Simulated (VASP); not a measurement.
Given:

```
TbN
1.0
    0.00000     2.46267     2.46267
    2.46267     0.00000     2.46267
    2.46267     2.46267     0.00000
Tb N
1 1
Cartesian
  2.46267   2.46267   2.46267
  0.00000   0.00000   0.00000
```

Calculation: PBEsol GGA, VASP's PBE PAW potentials (set 64) (plane waves; VASP). Numerical set-up: 400 eV cut-off, 8×8×8 Γ-centred mesh, Fermi-Dirac smearing of 0.10 eV, potentials Tb N.

At this cut-off the stress carries a Pulay error, which pulls relaxed volumes low. Tb's 4f electrons are in the valence, with no Hubbard U and no spin–orbit coupling. Plain GGAs describe such open 4f shells poorly: here partly filled 4f bands lie at the Fermi level, so the gap and pressure are this level's answer and no guide to real TbN, and the moments are spin only. The run has a spin-polarised start. Other spin orders were not tried in this run.

Task: What does the run give for the cell moment, energy per atom (σ→0), pressure, band gap (on the k-mesh) with the smallest direct gap where there is one?

Result: 
```json
{
 "band gap (on the k-mesh)": "none (metal, semimetal or under 0.01 eV)",
 "cell_moment": "6.05 μB",
 "energy per atom (σ→0)": "-10.996 eV/atom",
 "pressure": "-11.27 GPa"
}
```

Task: Give the moment on each site (PAW-sphere projection).

Result: 
```tsv
site	moment (μB)
Tb1	5.89
N2	0.01
```

Total energies compare only between runs with the same potentials, cut-off and functional.

The structure comes from a computed database's TbN entry (Fm-3m); how it stands against other phases isn't given here. The cell was not relaxed at this level.
